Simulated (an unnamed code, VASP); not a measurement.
# Ta2CF2 in VASP and in the unnamed code

```xyz
5
Lattice="2.9804 0.0000 0.0000 -1.4902 2.5811 0.0000 0.0000 0.0000 34.0000" Properties=species:S:1:pos:R:3 pbc="T T T"
Ta    0.0000    1.7208   18.3451
Ta    1.4902    0.8604   15.6549
C     0.0000    0.0000   17.0000
F     0.0000    0.0000   19.7914
F     0.0000    0.0000   14.2086
```

The cell was built by a generator and needn't be a form met in nature.

Alike in both runs: functional PBE; dispersion D3(BJ); k mesh 9 × 9 × 1; occupations gaussian, width 0.1 eV; no spin polarisation.

The unnamed code relaxed the structure, and its values are those at the end. VASP's run is a single point on that final structure, the one shown.

|  | VASP | unnamed code |
| --- | --- | --- |
| version | VASP 6.6.1 | unnamed code |
| potentials or method | VASP PAW PBE potentials, release 64 (Ta_pv, C, F) | scalar-relativistic, plane waves, PAW |
| plane-wave cutoff (eV) | 520 | 420 |
| valence electrons in the cell | 40 | 44 |

The unnamed code gave:

* gap on the k mesh at the Fermi level (eV): none
* rms of the force components (eV/Å): 0.000
* work function, face that differs most (eV): 3.82

Problem. Estimate VASP's values.

Solution. gap on the k mesh at the Fermi level (eV): none; rms of the force components (eV/Å): 0.014; work function, face that differs most (eV): 3.79.

A gap of «none» marks a metal or a gap that the smearing closes. With one functional, cell and mesh, what is left measures potentials, basis and numerics. The two sets of potentials don't hold the same shells in valence.

The runs have no spin-orbit coupling, so splittings on Ta are missing.

Cost of the runs:

|  | VASP | unnamed code |
| --- | --- | --- |
| wall time | not given | 47 s |
| run on | 1 core | 1 thread |
| processor | Intel Xeon Platinum 8375C (Ice Lake) | Intel Xeon 6975P-C (Granite Rapids) |
| launch command | `mpirun -np 1 vasp_std > vasp.out` | `dft run input.yaml --threads 1 --pin off --max-ram 3072MiB --backend cpu --events-out ev --progress --plain --runs-dir out` |

Each time is that of a single run on a host shared with other jobs, which can slow it. The unnamed code's time covers its whole relaxation, of 10 steps. The unnamed code was a development build. These times show the scale of the cost.
